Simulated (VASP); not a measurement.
# MgCdSe2 (R-3m) in VASP: single point with r2SCAN

Aim: the single point of MgCdSe2 with r2SCAN.

Everything below comes from runs of VASP 6.6.1. Logs are shortened: lines on timing, memory, paths and dates and some standing lists are left out, and cuts for length are marked.

### Step 1. The cell of the first run

Symmetry: R-3m, No. 166, trigonal system. The conventional cell has a = 3.951 Å, b = 3.951 Å, c = 19.353 Å, α = 90.00°, β = 90.00°, γ = 120.00°. Mg (site symmetry -3m) has 6 Se at 2.76 Å within 3.6 Å. Within 3.7 Å of Cd (site symmetry -3m) lie 6 Se at 2.83 Å. Se (site symmetry 3m) has 3 Mg at 2.76 Å and 3 Cd at 2.83 Å within 3.6 Å.

### Step 2. Single point, r2SCAN

Input file POSCAR:

```
MgCdSe2
1.0
    1.9756470080      1.1406403319      6.4511070716
   -1.9756470080      1.1406403319      6.4511070716
    0.0000000000     -2.2812806638      6.4511070716
Mg Cd Se
1 1 2
Direct
    1.0000000000      0.0000000000      0.0000000000
    0.5000000000      0.5000000000      0.5000000000
    0.2533357355      0.2533357355      0.2533357355
    0.7466642645      0.7466642645      0.7466642645
```

Input file INCAR.step1:

```
PREC     = Accurate       # precision mode
ENCUT    = 520            # plane-wave cutoff, eV
ISMEAR   = 0              # smearing method
SIGMA    = 0.01           # smearing width, eV
LREAL    = False          # projectors in reciprocal space
LASPH    = True           # aspherical terms in the spheres
NELM     = 60             # most SCF steps
NBANDS   = 21             # bands
GGA      = PE             # functional
ALGO     = Normal         # electronic algorithm
EDIFF    = 1E-4           # SCF threshold, eV
LWAVE    = True           # write WAVECAR
LCHARG   = False          # write CHGCAR
```

Input file INCAR.step2:

```
PREC     = Accurate       # precision mode
ENCUT    = 520            # plane-wave cutoff, eV
EDIFF    = 1E-7           # SCF threshold, eV
ISMEAR   = 0              # smearing method
SIGMA    = 0.01           # smearing width, eV
LREAL    = False          # projectors in reciprocal space
LASPH    = True           # aspherical terms in the spheres
NELM     = 60             # most SCF steps
ALGO     = Normal         # electronic algorithm
ISIF     = 2              # what is computed and relaxed
LWAVE    = False          # write WAVECAR
LCHARG   = False          # write CHGCAR
METAGGA  = R2SCAN         # meta-GGA
LMIXTAU  = True         
NBANDS   = 21             # bands
ISTART   = 1
```

Input file KPOINTS:

```
Automatic mesh
0
Gamma
  4 4 4
```

Potentials or basis: VASP PAW PBE potentials, release 64 (Mg, Cd, Se).

Launch:

```bash
cat potpaw_PBE.64/Mg/POTCAR potpaw_PBE.64/Cd/POTCAR potpaw_PBE.64/Se/POTCAR > POTCAR
cp INCAR.step1 INCAR
mpirun -np 1 vasp_std > vasp.out
cp INCAR.step2 INCAR
mpirun -np 1 vasp_std > vasp.out
```

OUTCAR:

```text
PREC = Accurate
   ENCUT = 520
   EDIFF = 1E-7
   ISMEAR = 0
   LREAL = False
   LASPH = True
   NELM = 60
   ISIF = 2
   METAGGA = R2SCAN
   ISTART = 1

 ion  position               nearest neighbor table
   1  0.000  0.000  0.000-   4 2.76   4 2.76   3 2.76   3 2.76   4 2.76   3 2.76
   2  0.500  0.500  0.500-   3 2.83   3 2.83   4 2.83   4 2.83   3 2.83   4 2.83
   3  0.253  0.253  0.253-   1 2.76   1 2.76   1 2.76   2 2.83   2 2.83   2 2.83
   4  0.747  0.747  0.747-   1 2.76   1 2.76   1 2.76   2 2.83   2 2.83   2 2.83

  LATTYP: Found a trigonal (rhomboedric) cell.
 ALAT       =     6.8425889776
 COS(alpha) =     0.8332722878

  Lattice vectors:

 A1 = (   1.9756470080,   1.1406403319,   6.4511070716)
 A2 = (  -1.9756470080,   1.1406403319,   6.4511070716)
 A3 = (   0.0000000000,  -2.2812806638,   6.4511070716)

Analysis of symmetry for initial positions (statically):
=====================================================================
 Subroutine PRICEL returns:
 Original cell was already a primitive cell.

 Routine SETGRP: Setting up the symmetry group for a
 trigonal (rhombohedral) supercell.

 Subroutine GETGRP returns: Found 12 space group operations
 (whereof 12 operations were pure point group operations)
 out of a pool of 12 trial point group operations.

The static configuration has the point symmetry D_3d.

Analysis of symmetry for dynamics (positions and initial velocities):
=====================================================================
 Subroutine PRICEL returns:
 Original cell was already a primitive cell.

 Routine SETGRP: Setting up the symmetry group for a
 trigonal (rhombohedral) supercell.

 Subroutine GETGRP returns: Found 12 space group operations
 (whereof 12 operations were pure point group operations)
 out of a pool of 12 trial point group operations.

The dynamic configuration has the point symmetry D_3d.

 Subroutine INISYM returns: Found 12 space group operations
 (whereof 12 operations are pure point group operations),
 and found     1 'primitive' translations

----------------------------------------------------------------------------------------

                                     Primitive cell

  volume of cell :      87.2255

  direct lattice vectors                    reciprocal lattice vectors
     1.975647008  1.140640332  6.451107072     0.253081648  0.146116757  0.051670718
    -1.975647008  1.140640332  6.451107072    -0.253081648  0.146116757  0.051670718
     0.000000000 -2.281280664  6.451107072     0.000000000 -0.292233515  0.051670718

  length of vectors
     6.842588978  6.842588978  6.842588978     0.296766390  0.296766390  0.296766390

  position of ions in fractional coordinates (direct lattice)
     0.000000000  0.000000000  0.000000000
     0.500000000  0.500000000  0.500000000
     0.253335736  0.253335736  0.253335736
     0.746664264  0.746664264  0.746664264

  ion indices of the primitive-cell ions
   primitive index   ion index
                 1           1
                 2           2
                 3           3
                 4           4

----------------------------------------------------------------------------------------

 KPOINTS: Automatic mesh

Automatic generation of k-mesh.
 Grid dimensions read from file:
 generate k-points for:    4    4    4

 Generating k-lattice:

  Cartesian coordinates                     Fractional coordinates (reciprocal lattice)
     0.063270412  0.036529189  0.012917679     0.250000000 -0.000000000  0.000000000
    -0.063270412  0.036529189  0.012917679    -0.000000000  0.250000000  0.000000000
     0.000000000 -0.073058379  0.012917679     0.000000000  0.000000000  0.250000000

  Length of vectors
     0.074191598  0.074191598  0.074191598

  Shift w.r.t. Gamma in fractional coordinates (k-lattice)
     0.000000000  0.000000000  0.000000000

 Subroutine IBZKPT returns following result:
 ===========================================

 Found     13 irreducible k-points:

 Following reciprocal coordinates:
            Coordinates               Weight
  0.000000  0.000000  0.000000      1.000000
  0.250000  0.000000  0.000000      6.000000
  0.500000  0.000000  0.000000      3.000000
  0.250000  0.250000  0.000000      6.000000
  0.500000  0.250000  0.000000     12.000000
 -0.250000  0.250000  0.000000      6.000000
  0.500000  0.500000  0.000000      3.000000
  0.250000  0.250000  0.250000      2.000000
  0.500000  0.250000  0.250000      6.000000
 -0.250000  0.250000  0.250000      6.000000
  0.500000  0.500000  0.250000      6.000000
 -0.250000  0.500000  0.250000      6.000000
  0.500000  0.500000  0.500000      1.000000
   k-points           NKPTS =     13   k-points in BZ     NKDIM =     13   number of bands    NBANDS=     21
   number of dos      NEDOS =    301   number of ions     NIONS =      4
   total plane-waves  NPLWV = 157464
   dimension x,y,z NGX =    54 NGY =   54 NGZ =   54
   dimension x,y,z NGXF=   108 NGYF=  108 NGZF=  108
   ions per type =               1   1   2
   NGX,Y,Z   is equivalent  to a cutoff of  13.12, 13.12, 13.12 a.u.
   NGXF,Y,Z  is equivalent  to a cutoff of  26.24, 26.24, 26.24 a.u.
 SYSTEM =  unknown system
   PREC   = accura    normal or accurate (medium, high low for compatibility)
   ISTART =      1    job   : 0-new  1-cont  2-samecut
   ICHARG =      0    charge: 1-file 2-atom 10-const
   ISPIN  =      1    spin polarized calculation?
   LNONCOLLINEAR =      F non collinear calculations
   LSORBIT =      F    spin-orbit coupling
   LASPH  =      T    aspherical Exc in radial PAW
   ENCUT  =  520.0 eV  38.22 Ry    6.18 a.u.  12.72 12.72 12.72*2*pi/ulx,y,z
   NELM   =     60;   NELMIN=  2; NELMDL=  0     # of ELM steps
   EDIFF  = 0.1E-06   stopping-criterion for ELM
   LREAL  =      F    real-space projection
   EDIFFG = 0.1E-05   stopping-criterion for IOM
   NSW    =      0    number of steps for IOM
   IBRION =     -1    ionic relax: 0-MD 1-quasi-New 2-CG
   NFREE  =      0    steps in history (QN), initial steepest desc. (CG)
   ISIF   =      2    stress and relaxation
   ISYM   =      2    0-nonsym 1-usesym 2-fastsym
   POTIM  = 0.5000    time-step for ionic-motion
   TEBEG  =    0.0;   TEEND  =   0.0 temperature during run
   PSTRESS=    0.0 pullay stress
   NELECT =      26.0000    total number of electrons
   NUPDOWN=      -1.0000    fix difference up-down
   EMIN   =  10.00;   EMAX   =-10.00  energy-range for DOS
   EFERMI =   0.00;   METHOD = LEGACY
   ISMEAR =     0;   SIGMA  =   0.01  broadening in eV -4-tet -1-fermi 0-gaus
   EFERMI_NEDOS =   21; number of points for ismear=-14 and -15
   IALGO  =     38    algorithm
   IMIX   =      4    mixing-type and parameters
     AMIX     =   0.40;   BMIX     =  1.00
     AMIX_MAG =   1.60;   BMIX_MAG =  1.00
  volume/ion in A,a.u.               =      21.81       147.16
  Fermi-wavevector in a.u.,A,eV,Ry     =   1.093582  2.066571 16.271506  1.195922
  Thomas-Fermi vector in A             =   2.229870
   LORBIT       =      0    0 simple, 1 ext, 2 COOP (PROOUT), +10 PAW based schemes
   METAGGA = R2SCAN    functional components
   LHFCALC =     F    Hartree Fock is set to
   AEXX    =    0.0000 exact exchange contribution
   IVDW    =     0    specifies the selected vdW correction
   LEPSILON=     F    determine dielectric tensor
   LRPA    =     F    only Hartree local field effects (RPA)
 non-spin polarized calculation
 Gauss-broadening in eV      SIGMA  =   0.01
  energy-cutoff  :      520.00
  volume of cell :       87.23
 maximum number of plane-waves:      2381
 NGX is ok and might be reduce to    54
   NGX = 25   NGY = 25   NGZ = 25

 number of electron      25.9999998 magnetization

 Free energy of the ion-electron system (eV)
  ---------------------------------------------------
  ext. energy  EPLUGINS =         0.00000000
  ---------------------------------------------------
  free energy    TOTEN  =       -56.94757540 eV

  energy without entropy =      -56.94757540  energy(sigma->0) =      -56.94757540

 E-fermi :   2.6036     XC(G=0): -10.2387

 val. band max:        2.4985666090   @ k =   0.5000   0.5000   0.5000
 cond. band min:       3.6217283778   @ k =   0.5000   0.5000   0.0000
 fundamental gap:      1.1231617688
 Fermi energy:         2.6036105286

 k-point     1 :       0.0000    0.0000    0.0000
  band No.  band energies     occupation
      1     -10.8273      2.00000
      2      -9.7544      2.00000
      3      -5.7175      2.00000
      4      -5.7175      2.00000
      5      -5.6666      2.00000
      6      -5.5038      2.00000
[... 13 lines left out ...]
     20      11.0524      0.00000
     21      11.7152      0.00000

 k-point     2 :       0.2500    0.0000    0.0000
  band No.  band energies     occupation
      1     -10.4034      2.00000
      2      -9.6842      2.00000
      3      -5.6746      2.00000
      4      -5.6629      2.00000
      5      -5.5510      2.00000
      6      -5.4837      2.00000
[... 13 lines left out ...]
     20      11.3532      0.00000
     21      11.6740      0.00000

 k-point     3 :       0.5000    0.0000    0.0000
  band No.  band energies     occupation
      1      -9.8779      2.00000
      2      -9.6056      2.00000
      3      -5.6800      2.00000
      4      -5.6658      2.00000
      5      -5.5613      2.00000
      6      -5.3965      2.00000
[... 13 lines left out ...]
     20      11.5710      0.00000
     21      11.7428      0.00000

 k-point     4 :       0.2500    0.2500    0.0000
  band No.  band energies     occupation
      1     -10.3605      2.00000
      2      -9.7419      2.00000
      3      -5.6731      2.00000
      4      -5.6384      2.00000
      5      -5.5562      2.00000
      6      -5.4837      2.00000
[... 13 lines left out ...]
     20      11.0507      0.00000
     21      11.2334      0.00000

 k-point     5 :       0.5000    0.2500    0.0000
  band No.  band energies     occupation
      1      -9.8488      2.00000
      2      -9.6472      2.00000
      3      -5.6455      2.00000
      4      -5.5881      2.00000
      5      -5.5200      2.00000
      6      -5.4246      2.00000
[... 13 lines left out ...]
     20      11.1400      0.00000
     21      12.1714      0.00000
[... 118 lines left out ...]
     20      12.9755      0.00000
     21      13.2757      0.00000

 k-point    11 :       0.5000    0.5000    0.2500
  band No.  band energies     occupation
      1     -10.1681      2.00000
      2      -9.9618      2.00000
      3      -5.6711      2.00000
      4      -5.6686      2.00000
      5      -5.5506      2.00000
      6      -5.5212      2.00000
[... 13 lines left out ...]
     20      10.7410      0.00000
     21      12.1026      0.00000

 k-point    12 :      -0.2500    0.5000    0.2500
  band No.  band energies     occupation
      1      -9.8219      2.00000
      2      -9.6691      2.00000
      3      -5.6211      2.00000
      4      -5.5936      2.00000
      5      -5.5143      2.00000
      6      -5.4517      2.00000
[... 13 lines left out ...]
     20      11.3668      0.00000
     21      11.3684      0.00000

 k-point    13 :       0.5000    0.5000    0.5000
  band No.  band energies     occupation
      1     -10.3915      2.00000
      2     -10.3185      2.00000
      3      -5.7154      2.00000
      4      -5.7154      2.00000
      5      -5.6322      2.00000
      6      -5.5036      2.00000
[... 13 lines left out ...]
     20      10.3643      0.00000
     21      10.8842      0.00000

------------------------ aborting loop because EDIFF is reached ----------------------------------------

  FORCE on cell =-STRESS in cart. coord.  units (eV):
  Direction    XX          YY          ZZ          XY          YZ          ZX
  --------------------------------------------------------------------------------------
  -------------------------------------------------------------------------------------
  Total        0.2205677      0.2205677     -0.0425337      0.0000000     -0.0000000     -0.0000000
  in kB        4.0514346      4.0514346     -0.7812685      0.0000000     -0.0000000     -0.0000000
  external PRESSURE =       2.4405336 kB  Pullay stress =       0.0000000 kB

 VOLUME and BASIS-vectors are now :
 -----------------------------------------------------------------------------
  energy-cutoff  :      520.00
  volume of cell :       87.23
      direct lattice vectors                 reciprocal lattice vectors
     1.975647008  1.140640332  6.451107072     0.253081648  0.146116757  0.051670718
    -1.975647008  1.140640332  6.451107072    -0.253081648  0.146116757  0.051670718
     0.000000000 -2.281280664  6.451107072     0.000000000 -0.292233515  0.051670718

 POSITION                                       TOTAL-FORCE (eV/Angst)
 -----------------------------------------------------------------------------------
      0.00000      0.00000      0.00000        -0.000000      0.000000      0.000000
      0.00000      0.00000      9.67666         0.000000      0.000000      0.000000
      0.00000      0.00000      4.90289        -0.000000      0.000000      0.081039
      0.00000      0.00000     14.45043        -0.000000     -0.000000     -0.081039
 -----------------------------------------------------------------------------------
    total drift:                               -0.000000     -0.000000      0.000000

  FREE ENERGIE OF THE ION-ELECTRON SYSTEM (eV)
  ---------------------------------------------------
  free  energy   TOTEN  =       -56.9475754027 eV

  energy  without entropy=      -56.9475754027  energy(sigma->0) =      -56.94757540
```

Run time: 5.9 min. Hardware: 1 thread of Intel Xeon 6975P-C, shared host; peak memory 0.43 GiB.

Results:

* Free energy: -56.9476 eV
* Pressure: 0.2 GPa
* Largest force: 0.081 eV/Å
* Band gap on the k mesh: 1.12 eV, indirect (least direct gap 1.33 eV)

Forces in eV/Å, atoms in the order of the input:
```
Mg   0.000  0.000  0.000
Cd   0.000  0.000  0.000
Se   0.000  0.000  0.081
Se   0.000  0.000 -0.081
```

Caveat: the k points lie up to 0.47 Å⁻¹ apart; the PAW data sets were made with another functional, which shifts forces and pressure a little. r2SCAN opens gaps a little over a GGA but as a rule still falls short of measured ones.
